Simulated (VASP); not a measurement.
Here is the system:

```
CELL_PARAMETERS angstrom
      3.04824     1.75990     5.55205
     -3.04824     1.75990     5.55205
      0.00000    -3.51980     5.55205
ATOMIC_POSITIONS crystal
  Re 0.00000 0.00000 0.00000
  Cl 0.61790 0.23109 0.91394
  Cl 0.38210 0.76891 0.08606
  Cl 0.91394 0.61790 0.23109
  Cl 0.08606 0.38210 0.76891
  Cl 0.23109 0.91394 0.61790
  Cl 0.76891 0.08606 0.38210
```

All values below come from PBEsol GGA, VASP's PBE PAW potentials (set 64) (plane waves; VASP). Settings: 300 eV cut-off, 3×3×3 Γ-centred mesh, Gaussian smearing of 0.10 eV, potentials Re Cl.

At this cut-off the stress carries a Pulay error, which pulls relaxed volumes low. Energy and stress use the plane-wave basis of the starting cell. The run has a spin-polarised start. Other spin orders were not tried in this run.

Task: The ions, cell shape and volume are relaxed. Give the cell that the relaxation ends in.

Result: 
```
CELL_PARAMETERS angstrom
      2.97527     1.71777     5.40179
     -2.97527     1.71777     5.40179
      0.00000    -3.43554     5.40179
ATOMIC_POSITIONS crystal
  Re 0.00000 0.00000 0.00000
  Cl 0.60979 0.23539 0.91249
  Cl 0.39021 0.76461 0.08751
  Cl 0.91249 0.60979 0.23539
  Cl 0.08751 0.39021 0.76461
  Cl 0.23539 0.91249 0.60979
  Cl 0.76461 0.08751 0.39021
```
Space group R-3 (148), at a tolerance of 0.03 Å. The cell ends with 0.99 μB, on the sites 0.77 0.01 0.01 0.01 0.01 0.01 0.01 μB.

Task: How do energy and volume change from the first to the last step?

Result: The energy (σ→0) changes by -6.5 meV/atom and the volume by -7.3 %, in 11 ionic steps.

The structure comes from a computed database's ReCl6 entry (R-3); how it stands against other phases isn't given here. This run relaxes it. Symmetry was kept, so distortions that lower it aren't found. The k-mesh is coarse (spacing up to 0.43 per Å, 2π included), so the numbers may not be converged in it. The run is one of a series of settings (EDIFFG = -0.01, IBRION = 2, ISIF = 3, NSW = 50 against the base run), some of them coarse on purpose.
